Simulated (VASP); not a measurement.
Consider the following.

```yaml
crystal:
  lattice:
    - [3.98377, 0.00000, 0.00000]
    - [0.00000, 3.98377, 0.00000]
    - [0.00000, 0.00000, 3.98377]
  atoms:
    - { symbol: Ba, position: [0.00000, 0.00000, 0.00000] }
    - { symbol: Ti, position: [0.50000, 0.50000, 0.50000] }
    - { symbol: O, position: [0.50000, 0.00000, 0.50000] }
    - { symbol: O, position: [0.00000, 0.50000, 0.50000] }
    - { symbol: O, position: [0.50000, 0.50000, 0.00000] }
```

Method: PBEsol GGA, VASP's PBE PAW potentials (set 64) (plane waves; VASP). Run with 600 eV cut-off, 8×8×8 Γ-centred mesh, Gaussian smearing of 0.050 eV, potentials Ba_sv Ti_sv O.

Unless said otherwise, spin-orbit coupling is left out, though it shifts the bands of the heavy elements here.

Each row applies one change to this cell, which was relaxed at other settings and keeps the small stress of the first row; at a fixed cut-off the stress holds a Pulay part, so it need not integrate to ΔE exactly. Stress is in GPa, positive when the cell is compressed; gaps are those on the k-mesh, and 0.00 means metallic.

```
change                      ΔE (meV/atom)    σxx    σyy    σzz  largest shear component, with its sign (GPa)  largest force (eV/Å)  gap (eV)
--------------------------  -------------  -----  -----  -----  --------------------------------------------  --------------------  --------
none                                  0.0  -0.08  -0.08  -0.08                                          0.00                 0.000      1.73
shear strain γ_xy = +0.5 %            0.1  -0.08  -0.08  -0.08                                         -0.64                 0.000      1.71
shear strain γ_xy = -0.5 %            0.1  -0.08  -0.08  -0.08                                          0.64                 0.000      1.71
shear strain γ_xy = +1.0 %            0.5  -0.06  -0.06  -0.07                                         -1.27                 0.000      1.70
shear strain γ_xy = -1.0 %            0.5  -0.07  -0.07  -0.07                                          1.27                 0.000      1.70
shear strain γ_xy = +1.5 %            1.1  -0.05  -0.05  -0.07                                         -1.91                 0.000      1.69
shear strain γ_xy = -1.5 %            1.1  -0.05  -0.05  -0.07                                          1.91                 0.000      1.69
shear strain γ_xy = +2.0 %            2.0  -0.03  -0.03  -0.06                                         -2.55                 0.000      1.67
shear strain γ_xy = -2.0 %            2.0  -0.03  -0.03  -0.06                                          2.55                 0.000      1.67
shear strain γ_xy = +2.5 %            3.1   0.00   0.00  -0.05                                         -3.19                 0.000      1.66
shear strain γ_xy = -2.5 %            3.1   0.01   0.01  -0.04                                          3.19                 0.000      1.66
shear strain γ_xy = +3.0 %            4.5   0.04   0.04  -0.03                                         -3.83                 0.000      1.65
shear strain γ_xy = -3.0 %            4.5   0.04   0.04  -0.03                                          3.83                 0.000      1.65
```

Failed runs are left out, and for metals the shear rows, which the mesh's noise covers.

The compound is BaTiO3 in the cubic perovskite structure, the ideal cubic form; the compound distorts at low or room temperature.
